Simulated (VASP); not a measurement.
A convergence study with VASP on MgS (rock salt): one setting is varied, all else stays as given below, so the limit is that of these other settings.

```xyz
2
Lattice="0.0000 2.6000 2.6000 2.6000 0.0000 2.6000 2.6000 2.6000 0.0000" Properties=species:S:1:pos:R:3 pbc="T T T"
Mg     0.0000     0.0000     0.0000
S      2.6000     2.6000     2.6000
```

Computed with PBE GGA, VASP's PBE PAW potentials (set 64) (plane waves; VASP). The tightest run used: 550 eV cut-off, 14×14×14 Monkhorst-Pack mesh, Gaussian smearing of 0.050 eV, potentials Mg S.

Problem. The settings run are 1×1×1 mesh; 2×2×2 mesh; 3×3×3 mesh; 4×4×4 mesh; 5×5×5 mesh; 6×6×6 mesh; 7×7×7 mesh; 8×8×8 mesh; 9×9×9 mesh; 10×10×10 mesh; 11×11×11 mesh; 12×12×12 mesh; 13×13×13 mesh; 14×14×14 mesh. From which on does the energy per atom stay within 0.005 eV/atom of the tightest run?

Solution. From 6×6×6 mesh on: it is off by 0.0000 there and by no more than 0.005 in any finer run, while 5×5×5 mesh is off by 0.0056.
```
setting        E (eV/atom)  pressure (GPa)  irreducible k-points  difference judged (eV/atom)
-------------  -----------  --------------  --------------------  ---------------------------
1×1×1 mesh          1.3406           53.62                     1                       5.5915
2×2×2 mesh         -4.2265            1.38                     2                       0.0245
3×3×3 mesh         -4.1347            2.60                     4                       0.1162
4×4×4 mesh         -4.2508            1.03                    10                       0.0001
5×5×5 mesh         -4.2453            1.12                    10                       0.0056
6×6×6 mesh         -4.2509            1.02                    28                       0.0000
7×7×7 mesh         -4.2505            1.03                    20                       0.0004
8×8×8 mesh         -4.2509            1.02                    60                       0.0000
9×9×9 mesh         -4.2509            1.02                    35                       0.0000
10×10×10 mesh      -4.2509            1.02                   110                       0.0000
11×11×11 mesh      -4.2509            1.02                    56                       0.0000
12×12×12 mesh      -4.2509            1.02                   182                       0.0000
13×13×13 mesh      -4.2509            1.02                    84                       0.0000
14×14×14 mesh      -4.2509            1.02                   280                       0.0000
```

The compound is MgS in the rock salt structure. The cell was not relaxed at this level.
